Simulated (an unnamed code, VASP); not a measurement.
# Cross-check of Si3P2O11 (amorphous 75SiO2-25P2O5 (mol %)) between VASP and the unnamed code, part 2 of 2

Wanted: the spread between two codes on one cell, functional and k mesh. Of the first pair: The structure shown is the start of the unnamed-code relaxation below; VASP solves that cell, so the two are compared at the walk's first step.

VASP 6.6.1 and the unnamed code.

So far. Step 3 (VASP: single point, PBE, start cell, pair 1): The run ends at a pressure of 0.25 GPa, with forces up to 5.7 eV/Å.

## 6. VASP: single point, PBE, relaxed cell, pair 2

Level of this step: PBE; plane waves and PAW (Si, P, O) (VASP).

The same cell, functional, mesh and smearing now go to VASP, with its own data sets.

File INCAR:

```
SYSTEM = Si3P2O11
PREC = Accurate
ENCUT = 600
EDIFF = 1E-06
NELM = 120
ISMEAR = -1
SIGMA = 0.025
LREAL = Auto
ALGO = Normal
GGA = PE
NBANDS = 400
LORBIT = 11
LWAVE = .FALSE.
LCHARG = .FALSE.
ISIF = 2
LASPH = .TRUE.
GGA_COMPAT = .FALSE.
EFERMI = MIDGAP
NCORE = 4
```

File POSCAR:

```
Si3P2O11
1.0
   11.6217540000      0.1446850000      0.3931050000
    0.1446850000     11.7276270000     -0.0768040000
    0.3931050000     -0.0768040000     11.4302260000
Si P O
21 14 77
Direct
    0.9327300000      0.6566500000      0.1581200000
    0.0812500000      0.0021600000      0.2273600000
    0.1617000000      0.7258900000      0.0108000000
    0.5109800000      0.0651500000      0.3635400000
    0.6279100000      0.1321500000      0.5859300000
    0.8418500000      0.7223000000      0.4110000000
    0.0301400000      0.4119000000      0.2338200000
    0.5902400000      0.6285800000      0.4419100000
    0.1837300000      0.8481900000      0.5879000000
    0.7712700000      0.5517300000      0.9958200000
    0.5383100000      0.9029700000      0.9383200000
    0.7942700000      0.3381600000      0.6255800000
    0.4271600000      0.2565400000      0.2127800000
    0.1846900000      0.2329500000      0.1149600000
    0.4134600000      0.8260700000      0.4229900000
    0.8127700000      0.1760700000      0.9441100000
    0.2459100000      0.7824400000      0.2409900000
    0.7925100000      0.9524900000      0.8414800000
    0.9863100000      0.3153400000      0.8108700000
    0.2008000000      0.5526800000      0.3709200000
    0.8633200000      0.9713500000      0.0813200000
    0.2081800000      0.1728800000      0.8482500000
    0.6383000000      0.8982000000      0.1957800000
    0.3041000000      0.5497600000      0.8654900000
    0.8149200000      0.9405000000      0.5823200000
    0.1365800000      0.9217800000      0.8242100000
    0.9709900000      0.5716200000      0.8169000000
    0.0370500000      0.6330800000      0.5679100000
    0.6631000000      0.5640500000      0.6666200000
    0.5597200000      0.2815600000      0.9795700000
[... 76 atom lines left out ...]
    0.4485600000      0.9596300000      0.4314600000
    0.8251600000      0.8478500000      0.4843200000
    0.2989900000      0.4240900000      0.8738900000
    0.5971900000      0.0185000000      0.2524000000
    0.0824800000      0.1600900000      0.5265300000
    0.8133600000      0.1847600000      0.3986700000
```

File KPOINTS:

```
Automatic mesh
0
Gamma
1 1 1
0 0 0
```

Potentials, in the order of the species: Si, P and O (PBE family, release 64).

Started as:

```sh
> mpirun -np 16 vasp_gam
```

Output:

```text
[... set-up lines as in an earlier step ...]
 entering main loop
       N       E                     dE             d eps       ncg     rms          rms(c)
DAV:   1     0.617709014363E+04    0.61771E+04   -0.39736E+05   816   0.169E+03
DAV:   2    -0.413976253379E+03   -0.65911E+04   -0.63835E+04   984   0.391E+02
DAV:   3    -0.941464475437E+03   -0.52749E+03   -0.52379E+03   960   0.117E+02
DAV:   4    -0.952489992057E+03   -0.11026E+02   -0.10963E+02   984   0.180E+01
[...]
DAV:  18    -0.835270677769E+03    0.33643E-05   -0.54133E-05  1016   0.207E-02    0.931E-03
DAV:  19    -0.835270677638E+03    0.13078E-06   -0.13688E-05   968   0.827E-03    0.817E-03
DAV:  20    -0.835270676724E+03    0.91394E-06   -0.19568E-06   672   0.406E-03
   1 F= -.83527068E+03 E0= -.83527068E+03  d E =0.000000E+00
```

From OUTCAR (step 6):

```text
  Total       -5.2993709     -5.2103589     -5.3019997     -0.0395357     -0.0870145      0.0499295
  in kB       -5.4574797     -5.3658119     -5.4601869     -0.0407153     -0.0896106      0.0514192
  external PRESSURE =      -5.4278262 kB  Pullay stress =       0.0000000 kB

 POSITION                                       TOTAL-FORCE (eV/Angst)
 -----------------------------------------------------------------------------------
     10.99712      7.82375      2.12357         0.010128      0.043223      0.035063
      1.03396      0.01963      2.63055        -0.000172      0.001445      0.003225
      1.98851      8.53553      0.13126         0.002126      0.083546     -0.006654
      6.09082      0.81006      4.35121        -0.019609      0.031517      0.016474
      7.54687      1.59565      6.93400         0.027497     -0.020200     -0.008042
[...]
11.12314      3.08536     10.89872         0.010516     -0.008410      0.003458
     11.68327     11.41224      1.86885        -0.015915      0.020504     -0.013752
      0.66168     10.92512      8.93944         0.035739     -0.000710      0.022563
      1.82317      5.27885      3.52450        -0.022489     -0.001157     -0.015340
      2.39198      9.83787     10.57853        -0.048320      0.054701     -0.111809
      5.04489      1.80856      3.61467        -0.006599     -0.009569     -0.000144
      2.45215      0.48308      9.98611        -0.019898      0.009189     -0.087639
      5.52962      4.38377      3.42525        -0.035276      0.127274     -0.004887
[...]
-----------------------------------------------------------------------------------
    total drift:                               -0.028780      0.010422     -0.002736

  FREE ENERGIE OF THE ION-ELECTRON SYSTEM (eV)
  ---------------------------------------------------
  free  energy   TOTEN  =      -835.2706767239 eV

  energy  without entropy=     -835.2706767239  energy(sigma->0) =     -835.27067672

[... 3 further parts left out ...]
[key lines of the parts left out:]
E-fermi :   3.7143
```

The run ends at a pressure of -0.54 GPa, with forces up to 0.18 eV/Å.

## 7. Comparison

What differs besides the data sets and the points named for the pairs above, as far as they apply: the cutoff is 420 eV in the unnamed code and 600 eV in VASP (PREC = Accurate, projectors in real space). Total energies have different zeros and are not compared.

Both answers:

```
              quantity  unnamed  VASP  difference
        pressure (GPa)    0.01  -0.54       +0.55
gap on the k mesh (eV)   3.016  2.983      +0.033
```

Forces on 7 of the 112 atoms, those with the largest forces and the largest differences (eV/Å; atoms numbered as in POSCAR):

```
atom         unnamed x, y, z            VASP x, y, z
Si10     0.006, 0.003, 0.007   -0.066, 0.161, -0.033
 O46  -0.029, -0.012, -0.003   0.069, -0.077, -0.111
 O59    0.008, -0.005, 0.000   -0.130, 0.082, -0.001
 O71    -0.003, 0.007, 0.003    0.019, -0.151, 0.035
 O91    0.003, -0.015, 0.005   -0.148, -0.045, 0.067
 O96    0.007, 0.000, -0.012   0.006, -0.037, -0.150
 O99   -0.004, -0.006, 0.003  -0.149, -0.059, -0.032
```

The forces differ by 52 meV/Å r.m.s., where the r.m.s. force is 0.007 eV/Å in the unnamed code and 0.051 eV/Å in VASP: the atoms lie near their places of rest in the unnamed code, so a percentage would say little (all taken over all components). A gap on the mesh is an upper bound, since the band edges may lie between its points.

## 8. Summary of results

```json
{"r.m.s. force difference (single point, PBE, start cell, pair 1)": "4.6 % of the r.m.s. force", "r.m.s. force difference (single point, PBE, relaxed cell, pair 2)": "52 meV/Å", "difference in pressure (single point, PBE, relaxed cell, pair 2)": "0.55 GPa"}
```

What this shows: The r.m.s. force difference is 52 meV/Å (single point, PBE, relaxed cell, pair 2), beyond the 12 meV/Å picked in this series as the mark of a large difference. What causes the difference of the single point, PBE, start cell, pair 1 pair stays open here. What causes the difference of the single point, PBE, relaxed cell, pair 2 pair stays open here. How closely two codes agree says nothing of how well the functional describes the real material.

[Lines on the potential files, build, host, timing and source positions are cut from VASP's logs without a mark.]

[Logs are printed without paths, hosts, clocks, repeated set-up lines and the standing remarks that a program may print on its own settings, such as how far it seeks lower states.]

[Hosts, paths, dates, database ids (printed as entryN), source tags and the programs' standing remarks are cut or masked in the printed files.]

[VASP runs that did not converge can be left out without a line of their own.]
